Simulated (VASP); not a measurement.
Computed with r2SCAN meta-GGA, VASP's PBE PAW potentials (set 64) (plane waves; VASP).

A VASP calculation is set up with these files.

INCAR:
```
ALGO = Normal
DIPOL = 0.5 0.5 0.5
EDIFF = 1E-6
ENCUT = 400
IDIPOL = 3
ISMEAR = 1
LASPH = .True.
LCHARG = .False.
LDIPOL = .True.
LMAXMIX = 4
LMIXTAU = .True.
LORBIT = 11
LREAL = .False.
LVHAR = .True.
LWAVE = .False.
METAGGA = R2SCAN
NELM = 100
NELMIN = 4
PREC = Normal
SIGMA = 0.1
SYSTEM = Tl(001) slab
```

**KPOINTS**
```
kpoints
0
Gamma
9 9 1
```

### POSCAR
```
Tl(001) slab
1
    3.5386529615     0.0000000000     0.0000000000
   -1.7693264808     3.0645634651     0.0000000000
    0.0000000000     0.0000000000    26.2381547329
Tl
4
Direct
  0.6666670000   0.3333330000   0.4509021006
  0.3333330000   0.6666670000   0.3497441990
  0.6666670000   0.3333330000   0.6502558010
  0.3333330000   0.6666670000   0.5490978994
```

POTCAR, in this order: Tl_d (PBE.64 set). Program: vasp_std. Read from the step before: WAVECAR.

Output

File OSZICAR:
```
       N       E                     dE             d eps       ncg     rms          rms(c)
DAV:   1    -0.212271775288E+03   -0.21227E+03   -0.69006E-06   758   0.300E-02    0.729E-04
DAV:   2    -0.212271775620E+03   -0.33237E-06   -0.85443E-07   512   0.109E-02    0.414E-04
DAV:   3    -0.212271776717E+03   -0.10969E-05   -0.33593E-07   463   0.687E-03    0.273E-04
DAV:   4    -0.212271774038E+03    0.26794E-05   -0.82955E-07   449   0.113E-02    0.185E-04
DAV:   5    -0.212271775482E+03   -0.14441E-05   -0.42250E-07   463   0.778E-03    0.146E-04
DAV:   6    -0.212271775660E+03   -0.17851E-06   -0.17027E-07   449   0.492E-03
   1 F= -.21227178E+03 E0= -.21227095E+03  d E =-.248759E-02
```

File OUTCAR:
```
------------------------ aborting loop because EDIFF is reached ----------------------------------------
  FORCE on cell =-STRESS in cart. coord.  units (eV):
  Direction    XX          YY          ZZ          XY          YZ          ZX
  --------------------------------------------------------------------------------------
  Total        0.0308497      0.0308497      0.7154341     -0.0000000      0.0000000     -0.0000000
  in kB        0.1737090      0.1737090      4.0284717     -0.0000000      0.0000000     -0.0000000
  external PRESSURE =       1.4586299 kB  Pullay stress =       0.0000000 kB
  volume of cell :      284.54
      direct lattice vectors                 reciprocal lattice vectors
     3.538652961  0.000000000  0.000000000     0.282593408  0.163155375  0.000000000
    -1.769326481  3.064563465  0.000000000     0.000000000  0.326310749  0.000000000
     0.000000000  0.000000000 26.238154733     0.000000000  0.000000000  0.038112436
 POSITION                                       TOTAL-FORCE (eV/Angst)
 -----------------------------------------------------------------------------------
      1.76933      1.02152     11.83084        -0.000000      0.000000      0.008822
     -0.00000      2.04304      9.17664        -0.000000     -0.000000     -0.099140
      1.76933      1.02152     17.06151        -0.000000      0.000000      0.099140
     -0.00000      2.04304     14.40732         0.000000      0.000000     -0.008822
 -----------------------------------------------------------------------------------
    total drift:                                0.000000      0.000000      0.000000
  FREE ENERGIE OF THE ION-ELECTRON SYSTEM (eV)
  ---------------------------------------------------
  free  energy   TOTEN  =      -212.2717756601 eV

  energy  without entropy=     -212.2692880660  energy(sigma->0) =     -212.27094646

 total charge

# of ion       s       p       d       tot
------------------------------------------
    1        1.163   0.439   9.621  11.222
    2        1.211   0.341   9.627  11.179
    3        1.211   0.341   9.627  11.179
    4        1.163   0.439   9.621  11.222
--------------------------------------------------
tot          4.747   1.560  38.495  44.802
```
(Selected blocks of OUTCAR.)

This is a single-point run at fixed geometry. Its electronic loop converged, but forces of up to 0.099 eV/Å remain on the outer atoms, so the slab is not fully relaxed.

The cell is a thin slab with vacuum, built from Tl (hcp): (001) face.
